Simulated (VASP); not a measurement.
# Fe2B with PBEsol + D3(BJ): from relaxation to properties

Aim: relax Fe2B, then compute properties on the relaxed cell. The steps: magnetic order: ferromagnetic, magnetic order: antiferromagnetic within the cell, magnetic order: antiferromagnetic, q = (0, 0, 1/2), magnetic order: antiferromagnetic, q = (1/2, 1/2, 1/2), magnetic order: antiferromagnetic, q = (1/2, 0, 0), the orders side by side, full relaxation (PBEsol + D3(BJ)), second relaxation, single point with fields (PBEsol + D3(BJ)), bands along the symmetry lines (PBEsol + D3(BJ)), density of states (PBEsol + D3(BJ)) and field gradients at the nuclei (PBEsol + D3(BJ)). The start is a cell from a database of measured crystal structures.

Main program and level: VASP 6.6.1; PBEsol with D3(BJ), spin-polarised from a ferromagnetic start; plane waves and PAW (Fe, B), in the first sound run; inputs show where later runs differ.

Most raw output is cut from this account.

### 1. Set-up

It takes space group I4/mcm (No. 140, tetragonal). The conventional cell has a = 5.109 Å, b = 5.109 Å, c = 4.249 Å, α = 90.00°, β = 90.00°, γ = 90.00°. Fe has 4 B at 2.18 Å and 1 Fe at 2.40 Å nearest. B has 2 B at 2.12 Å and 8 Fe at 2.18 Å nearest. Farther neighbours are not listed.

As a file:

```xyz
6
Lattice="-2.5545 2.5545 2.1245 2.5545 -2.5545 2.1245 2.5545 2.5545 -2.1245" Properties=species:S:1:pos:R:3 pbc="T T T"
Fe    0.8486    3.4031    0.0000
Fe    1.7059    0.8486    0.0000
Fe    1.7059   -0.8486    2.1245
Fe    0.8486    1.7059    2.1245
B     0.0000    0.0000    1.0622
B     0.0000    0.0000    3.1867
```

### 2. Magnetic order: ferromagnetic

The properties of a magnet depend on its order, so a few collinear patterns are compared first on the cell as listed, beginning with all moments parallel. PBEsol restores the gradient expansion of exchange and is tuned for the cells of solids. A dispersion term adds the long-range attraction that semilocal functionals lack. D3 with Becke-Johnson damping keeps a finite attraction at short range.

INCAR

```
SYSTEM = Fe2B
PREC = Accurate
ENCUT = 420
EDIFF = 1E-06
NELM = 100
ISMEAR = 1
SIGMA = 0.2
LREAL = .FALSE.
ALGO = Normal
GGA = PS
IVDW = 12
NBANDS = 35
ISPIN = 2
MAGMOM = 3 3 3 3 0 0
LASPH = .TRUE.
LMAXMIX = 4
LORBIT = 11
LWAVE = .FALSE.
LCHARG = .FALSE.
KPAR = 8
ISIF = 2
```

POSCAR

```
Fe2B
1.0
   -2.5545000000      2.5545000000      2.1245000000
    2.5545000000     -2.5545000000      2.1245000000
    2.5545000000      2.5545000000     -2.1245000000
Fe B
4 2
Direct
    0.6661000000      0.1661000000      0.8322000000
    0.1661000000      0.3339000000      0.5000000000
    0.3339000000      0.8339000000      0.1678000000
    0.8339000000      0.6661000000      0.5000000000
    0.2500000000      0.2500000000      0.0000000000
    0.7500000000      0.7500000000      0.0000000000
```

KPOINTS

```
Automatic mesh
0
Gamma
7 7 7
0 0 0
```

PAW data sets: Fe and B (PBE family, release 64).

Launch:

```console
mpirun -np 8 vasp_std
```

Elapsed: 10 s, on 8 MPI ranks of Intel Xeon 6975P-C (Granite Rapids), shared host; peak memory 1.9 GiB.

The PAW data sets were made with PBE, which is usual practice but a small mismatch for other functionals. At this level the cell is under a tension of 20.5 GPa, so at these settings it is away from equilibrium. Dispersion corrections of this kind ignore metallic screening and tend to overbind metals.

This step gave:

```yaml
electronic_steps: 14
electrons: 38
bands: 35
irreducible_k_points: 40
symmetry_operations: 16
free_energy_toten: -53.5858 eV
energy_at_zero_smearing: -53.5872 eV
fermi_energy: 6.821 eV
pressure: -20.49 GPa
moment_of_the_cell_from_the_last_line_of_the_log: 7.511 μB
metallic: yes
```

Spin moment in the PAW sphere by atom:

```csv
atom,spin moment in the PAW sphere (μB)
Fe1,1.94
Fe2,1.94
Fe3,1.94
Fe4,1.94
B5,-0.12
B6,-0.12
```

Force by atom:

```csv
atom,x (eV/Å),y (eV/Å),z (eV/Å),size
Fe1,0.0548,0.0548,0.0000,0.0776
Fe2,-0.0548,0.0548,0.0000,0.0776
Fe3,-0.0548,-0.0548,0.0000,0.0776
Fe4,0.0548,-0.0548,0.0000,0.0776
B5,0.0000,0.0000,0.0000,0.0000
B6,0.0000,0.0000,0.0000,0.0000
```

The run ends ferromagnetic with a largest moment of 1.94 μB, and the mesh shows no gap.

### 3. Magnetic order: antiferromagnetic within the cell

This step: PBEsol with D3(BJ), spin-polarised from an antiferromagnetic start; plane waves and PAW (Fe, B) (VASP 6.6.1).

Next, a pattern with opposite moments.

Changes to INCAR since step 2:

```diff
@@ -11,5 +11,5 @@
 IVDW = 12
-NBANDS = 35
+NBANDS = 28
 ISPIN = 2
-MAGMOM = 3 3 3 3 0 0
+MAGMOM = 3 -3 3 -3 0 0
 LASPH = .TRUE.
```

POSCAR is that of step 2.

KPOINTS is that of step 2.

Launch:

```console
mpirun -np 8 vasp_std
```

Wall time 10 s (8 MPI ranks); peak memory 1.8 GiB.

At this level the cell is under a tension of 22.9 GPa, so at these settings it is away from equilibrium.

Numbers from this step:

* electronic steps: 15
* bands: 28
* free energy (TOTEN): -52.9447 eV
* energy at zero smearing: -52.9476 eV
* Fermi energy: 6.838 eV
* pressure: -22.94 GPa

Spin moment in the PAW sphere by atom:

```csv
atom,spin moment in the PAW sphere (μB)
Fe1,1.62
Fe2,-1.62
Fe3,1.62
Fe4,-1.62
B5,0.00
B6,0.00
```

Force by atom:

```csv
atom,x (eV/Å),y (eV/Å),z (eV/Å),size
Fe1,0.159,0.159,0.000,0.224
Fe2,-0.159,0.159,0.000,0.224
Fe3,-0.159,-0.159,0.000,0.224
Fe4,0.159,-0.159,0.000,0.224
B5,0.000,0.000,0.000,0.000
B6,0.000,0.000,0.000,0.000
```

The energy lies +106.6 meV an atom from the first pattern. The run ends antiferromagnetic with a largest moment of 1.62 μB, and the mesh shows no gap.

### 4. Magnetic order: antiferromagnetic, q = (0, 0, 1/2)

System of this step: Fe2B. Symmetry: I4/mcm, No. 140, tetragonal system. Conventional cell: a = 5.109 Å, b = 5.109 Å, c = 4.249 Å, α = 90.00°, β = 90.00°, γ = 90.00°. Nearest to Fe lie 4 B at 2.18 Å and 1 Fe at 2.40 Å. Fe has 4 B at 2.18 Å and 1 Fe at 2.40 Å nearest. B has 2 B at 2.12 Å and 8 Fe at 2.18 Å nearest. Farther neighbours are not listed.

Next, a pattern with opposite moments, which needs a doubled cell; q is given in the reciprocal vectors of the primitive cell.

Changes to INCAR since step 3:

```diff
@@ -11,5 +11,5 @@
 IVDW = 12
-NBANDS = 28
+NBANDS = 56
 ISPIN = 2
-MAGMOM = 3 -3 3 -3 0 0
+MAGMOM = 3 -3 3 -3 3 -3 3 -3 0 0 0 0
 LASPH = .TRUE.
```

POSCAR

```
Fe2B
1.0
   -2.5545000000      2.5545000000      2.1245000000
    2.5545000000     -2.5545000000      2.1245000000
    5.1090000000      5.1090000000     -4.2490000000
Fe B
8 4
Direct
    0.6661000000      0.1661000000      0.4161000000
    0.6661000000      0.1661000000      0.9161000000
    0.1661000000      0.3339000000      0.2500000000
    0.1661000000      0.3339000000      0.7500000000
    0.3339000000      0.8339000000      0.0839000000
    0.3339000000      0.8339000000      0.5839000000
    0.8339000000      0.6661000000      0.2500000000
    0.8339000000      0.6661000000      0.7500000000
    0.2500000000      0.2500000000      0.0000000000
    0.2500000000      0.2500000000      0.5000000000
    0.7500000000      0.7500000000      0.0000000000
    0.7500000000      0.7500000000      0.5000000000
```

KPOINTS is that of step 3.

Launch:

```console
mpirun -np 8 vasp_std
```

It took 86 s on 8 MPI ranks; peak memory 4.4 GiB; 11 min of CPU time.

At this level the cell is under a tension of 23.4 GPa, so at these settings it is away from equilibrium.

Numbers from this step:

```
electronic steps        : 22
electrons               : 76
bands                   : 56
irreducible k points    : 64
symmetry operations     : 8
free energy (TOTEN)     : -106.3453 eV
energy at zero smearing : -106.3456 eV
Fermi energy            : 6.788 eV
pressure                : -23.36 GPa
```

Spin moment in the PAW sphere by atom:

```csv
atom,spin moment in the PAW sphere (μB)
Fe1,1.50
Fe2,-1.50
Fe3,1.85
Fe4,-1.85
Fe5,1.50
Fe6,-1.50
Fe7,1.85
Fe8,-1.85
B9,0.00
B10,0.00
B11,0.00
B12,0.00
```

Force by atom:

```csv
atom,x (eV/Å),y (eV/Å),z (eV/Å),size
Fe1,-0.197,-0.197,0.000,0.279
Fe2,-0.197,-0.197,0.000,0.279
Fe3,0.149,-0.149,0.000,0.210
Fe4,0.149,-0.149,0.000,0.210
Fe5,0.197,0.197,0.000,0.279
Fe6,0.197,0.197,0.000,0.279
Fe7,-0.149,0.149,0.000,0.210
Fe8,-0.149,0.149,0.000,0.210
B9,0.000,0.000,0.000,0.000
B10,0.000,0.000,0.000,0.000
B11,0.000,0.000,0.000,0.000
B12,0.000,0.000,0.000,0.000
```

The energy lies +69.1 meV an atom from the first pattern. The run ends antiferromagnetic with a largest moment of 1.85 μB, and the mesh shows no gap.

### 5. Magnetic order: antiferromagnetic, q = (1/2, 1/2, 1/2)

INCAR is that of step 4.

POSCAR

```
Fe2B
1.0
    0.0000000000      0.0000000000      4.2490000000
    0.0000000000      5.1090000000      0.0000000000
   -5.1090000000      0.0000000000      0.0000000000
Fe B
8 4
Direct
    0.0000000000      0.6661000000      0.8339000000
    0.5000000000      0.1661000000      0.3339000000
    0.0000000000      0.1661000000      0.6661000000
    0.5000000000      0.6661000000      0.1661000000
    0.5000000000      0.8339000000      0.6661000000
    0.0000000000      0.3339000000      0.1661000000
    0.5000000000      0.3339000000      0.8339000000
    0.0000000000      0.8339000000      0.3339000000
    0.2500000000      0.0000000000      0.0000000000
    0.7500000000      0.5000000000      0.5000000000
    0.7500000000      0.0000000000      0.0000000000
    0.2500000000      0.5000000000      0.5000000000
```

KPOINTS

```
Automatic mesh
0
Gamma
5 5 5
0 0 0
```

Launch:

```console
mpirun -np 8 vasp_std
```

Run time: 28 s. Hardware: 8 MPI ranks; peak memory 2.8 GiB; 3.6 min of CPU time.

At this level the cell is under a tension of 23.7 GPa, so at these settings it is away from equilibrium.

This step gave:

| Quantity | Value |
| --- | --- |
| electronic steps | 15 |
| irreducible k points | 27 |
| free energy (TOTEN) | -106.0860 eV |
| energy at zero smearing | -106.0847 eV |
| Fermi energy | 6.848 eV |
| pressure | -23.69 GPa |

Spin moment in the PAW sphere by atom:

```csv
atom,spin moment in the PAW sphere (μB)
Fe1,1.64
Fe2,-1.64
Fe3,1.64
Fe4,-1.64
Fe5,1.64
Fe6,-1.64
Fe7,1.64
Fe8,-1.64
B9,0.00
B10,0.00
B11,0.00
B12,0.00
```

Force by atom:

```csv
atom,x (eV/Å),y (eV/Å),z (eV/Å),size
Fe1,0.143,0.014,0.000,0.144
Fe2,0.143,0.014,0.000,0.144
Fe3,-0.143,0.014,0.000,0.144
Fe4,-0.143,0.014,0.000,0.144
Fe5,-0.143,-0.014,0.000,0.144
Fe6,-0.143,-0.014,0.000,0.144
Fe7,0.143,-0.014,0.000,0.144
Fe8,0.143,-0.014,0.000,0.144
B9,0.000,0.000,0.000,0.000
B10,0.000,0.000,0.000,0.000
B11,0.000,0.000,0.000,0.000
B12,0.000,0.000,0.000,0.000
```

The energy lies +90.8 meV an atom from the first pattern. The run ends antiferromagnetic with a largest moment of 1.64 μB, and the mesh shows no gap.

### 6. Magnetic order: antiferromagnetic, q = (1/2, 0, 0)

INCAR is that of step 5.

POSCAR

```
Fe2B
1.0
   -5.1090000000      5.1090000000      4.2490000000
    2.5545000000     -2.5545000000      2.1245000000
    2.5545000000      2.5545000000     -2.1245000000
Fe B
8 4
Direct
    0.3330500000      0.1661000000      0.8322000000
    0.8330500000      0.1661000000      0.8322000000
    0.0830500000      0.3339000000      0.5000000000
    0.5830500000      0.3339000000      0.5000000000
    0.1669500000      0.8339000000      0.1678000000
    0.6669500000      0.8339000000      0.1678000000
    0.4169500000      0.6661000000      0.5000000000
    0.9169500000      0.6661000000      0.5000000000
    0.1250000000      0.2500000000      0.0000000000
    0.6250000000      0.2500000000      0.0000000000
    0.3750000000      0.7500000000      0.0000000000
    0.8750000000      0.7500000000      0.0000000000
```

KPOINTS

```
Automatic mesh
0
Gamma
7 7 7
0 0 0
```

Launch:

```console
mpirun -np 8 vasp_std
```

Wall time 3.6 min (8 MPI ranks); peak memory 8.2 GiB.

At this level the cell is under a tension of 23.9 GPa, so at these settings it is away from equilibrium.

This step gave:

* electronic steps: 19
* irreducible k points: 172
* symmetry operations: 2
* free energy (TOTEN): -106.2654 eV
* energy at zero smearing: -106.2673 eV
* pressure: -23.88 GPa

Spin moment in the PAW sphere by atom:

```csv
atom,spin moment in the PAW sphere (μB)
Fe1,1.68
Fe2,-1.68
Fe3,1.62
Fe4,-1.62
Fe5,1.68
Fe6,-1.68
Fe7,1.62
Fe8,-1.62
B9,-0.05
B10,0.05
B11,-0.05
B12,0.05
```

Force by atom:

```csv
atom,x (eV/Å),y (eV/Å),z (eV/Å),size
Fe1,-0.117,-0.326,-0.169,0.385
Fe2,-0.117,-0.326,-0.169,0.385
Fe3,-0.130,0.030,0.508,0.525
Fe4,-0.130,0.030,0.508,0.525
Fe5,0.117,0.326,0.169,0.385
Fe6,0.117,0.326,0.169,0.385
Fe7,0.130,-0.030,-0.508,0.525
Fe8,0.130,-0.030,-0.508,0.525
B9,0.035,-0.029,0.041,0.062
B10,0.035,-0.029,0.041,0.062
B11,-0.035,0.029,-0.041,0.062
B12,-0.035,0.029,-0.041,0.062
```

The energy lies +75.6 meV an atom from the first pattern. The run ends antiferromagnetic with a largest moment of 1.68 μB, and the mesh shows no gap.

### 7. The orders side by side

This step: collinear orders at PBEsol; plane waves and PAW (VASP 6.6.1).

No new run; the numbers come from the runs before.

Patterns, by row:

```csv
start,atoms,energy less that of the first (meV/atom),largest site moment (μB),end state
ferromagnetic,6,0,1.94,ferromagnetic
antiferromagnetic within the cell,6,106.6,1.62,antiferromagnetic
"antiferromagnetic, q = (0, 0, 1/2)",12,69.1,1.85,antiferromagnetic
"antiferromagnetic, q = (1/2, 1/2, 1/2)",12,90.8,1.64,antiferromagnetic
"antiferromagnetic, q = (1/2, 0, 0)",12,75.6,1.68,antiferromagnetic
```

The session goes on in the lowest magnetic state found: ferromagnetic. The next one lies 69.1 meV an atom higher.

### 8. Full relaxation (PBEsol + D3(BJ))

This step: PBEsol with D3(BJ), spin-polarised from a ferromagnetic start; plane waves and PAW (Fe, B) (VASP 6.6.1).

System of this step: Fe2B. It takes space group I4/mcm (No. 140, tetragonal). The conventional cell has a = 5.109 Å, b = 5.109 Å, c = 4.249 Å, α = 90.00°, β = 90.00°, γ = 90.00°. Fe has 4 B at 2.18 Å and 1 Fe at 2.40 Å nearest. Nearest to B lie 2 B at 2.12 Å and 8 Fe at 2.18 Å. Farther neighbours are not listed.

Properties are meant for the cell that this level of theory prefers, so cell and atoms are relaxed first (ISIF = 3) until forces and stress are small; EDIFFG sets the threshold.

Changes to INCAR since step 6:

```diff
@@ -11,5 +11,5 @@
 IVDW = 12
-NBANDS = 56
+NBANDS = 33
 ISPIN = 2
-MAGMOM = 3 -3 3 -3 3 -3 3 -3 0 0 0 0
+MAGMOM = 1.94 1.94 1.94 1.94 -0.12 -0.12
 LASPH = .TRUE.
@@ -20,2 +20,5 @@
 KPAR = 8
-ISIF = 2
+IBRION = 2
+NSW = 60
+ISIF = 3
+EDIFFG = -0.01
```

POSCAR

```
Fe2B
1.0
   -2.5545000000      2.5545000000      2.1245000000
    2.5545000000     -2.5545000000      2.1245000000
    2.5545000000      2.5545000000     -2.1245000000
Fe B
4 2
Direct
    0.6661000000      0.1661000000      0.8322000000
    0.1661000000      0.3339000000      0.5000000000
    0.3339000000      0.8339000000      0.1678000000
    0.8339000000      0.6661000000      0.5000000000
    0.2500000000      0.2500000000      0.0000000000
    0.7500000000      0.7500000000      0.0000000000
```

KPOINTS is that of step 6.

Launch:

```console
mpirun -np 8 vasp_std
```

Run time: 54 s. Hardware: 8 MPI ranks; peak memory 2.1 GiB.

The magnetic order is the lowest of the few collinear ones that converged above; longer or canted patterns were not tried. After so large a change of volume the plane waves of the start cell no longer fit, so the final stress carries a basis-set error. The run keeps the 16 symmetry operations of its start, so it cannot find a distortion of lower symmetry.

The steps of the relaxation:

```csv
step,energy less that of the first step (eV),largest force (eV/Å),pressure (GPa),volume (Å³)
1,0.0000,0.0777,-20.52,55.45
2,0.0106,0.6278,29.10,46.48
3,-0.3359,0.2178,-0.67,50.69
4,-0.3361,0.2246,-0.07,50.60
5,-0.3414,0.0383,0.05,50.51
6,-0.3416,0.0028,-0.04,50.49
7,-0.3419,0.0010,0.10,50.47
```

```csv
"conventional cell, symmetrised",before,after,change
a (Å),5.109,4.951,-3.1 %
b (Å),5.109,4.951,-3.1 %
c (Å),4.249,4.118,-3.1 %
volume (Å³/atom),9.24,8.41,-9.0 %
```

The atoms that moved most (Å, as changes of fractional coordinates times the final cell):

```csv
atom,dx,dy,dz,length
Fe1,-0.007,-0.007,0.000,0.010
Fe3,0.007,0.007,0.000,0.010
Fe4,-0.007,0.007,0.000,0.010
Fe2,0.007,-0.007,0.000,0.010
```

Final coordinates:

```xyz
6
Lattice="-2.4756 2.4756 2.0588 2.4756 -2.4756 2.0588 2.4756 2.4756 -2.0588" Properties=species:S:1:pos:R:3 pbc="T T T"
Fe    0.8150    3.2906    0.0000
Fe    1.6606    0.8150    0.0000
Fe    1.6606   -0.8150    2.0588
Fe    0.8150    1.6606    2.0588
B     0.0000    0.0000    1.0294
B     0.0000    0.0000    3.0882
```

Numbers from this step:

| Item | Value |
| --- | --- |
| electrons | 38 |
| bands | 33 |
| irreducible k points | 40 |
| symmetry operations | 16 |
| free energy (TOTEN) | -53.9277 eV |
| energy at zero smearing | -53.9286 eV |
| Fermi energy | 7.801 eV |
| pressure | 0.09627 GPa |
| moment of the cell, from the last line of the log | 6.180 μB |
| SCF cycles over all ionic steps | 59 |

Spin moment in the PAW sphere by atom:

```csv
atom,spin moment in the PAW sphere (μB)
Fe1,1.58
Fe2,1.58
Fe3,1.58
Fe4,1.58
B5,-0.10
B6,-0.10
```

It ends with a largest force of 0.001 eV/Å and a pressure of 0.10 GPa.

### 9. Second relaxation

A relaxation keeps the plane waves of the cell it began with, so it is repeated from the new cell, on a basis made for it.

INCAR is that of step 8.

POSCAR

```
Fe2B
1.0
   -2.4755748898      2.4755748898      2.0587791143
    2.4755748898     -2.4755748898      2.0587791143
    2.4755748898      2.4755748898     -2.0587791143
Fe B
4 2
Direct
    0.6646070253      0.1646070253      0.8292140506
    0.1646070253      0.3353929747      0.5000000000
    0.3353929747      0.8353929747      0.1707859494
    0.8353929747      0.6646070253      0.5000000000
    0.2500000000      0.2500000000      0.0000000000
    0.7500000000      0.7500000000      0.0000000000
```

KPOINTS is that of step 8.

Launch:

```console
mpirun -np 8 vasp_std
```

The job ended after 23 s (8 MPI ranks; peak memory 1.9 GiB; 2.5 min of CPU time).

Little changed from the start: no atom moved by 0.005 Å and no cell edge by 0.1 %.

Numbers from this step:

```yaml
free_energy_toten: -53.9204 eV
energy_at_zero_smearing: -53.9214 eV
fermi_energy: 7.809 eV
pressure: 0.04381 GPa
moment_of_the_cell_from_the_last_line_of_the_log: 6.170 μB
scf_cycles_over_all_ionic_steps: 27
```

It ends with a largest force of 0.003 eV/Å and a pressure of 0.04 GPa. The volume moved by only 0.06 %, so the volume is settled.

(Continued in part 2 of 2.)

[Lines on the potential files, build, host, timing and source positions are cut from VASP's logs without a mark.]

[Logs are printed without paths, hosts, clocks, repeated set-up lines and the standing remarks that a program may print on its own settings, such as how far it seeks lower states.]

[Hosts, paths, dates, database ids (printed as entryN), source tags and the programs' standing remarks are cut or masked in the printed files.]

[A measured line is paired with the nearest computed mode of its activity, which favours agreement.]

[In band tables of VASP the shares of atoms and orbitals are scaled to a sum of 1 inside the atoms' spheres.]
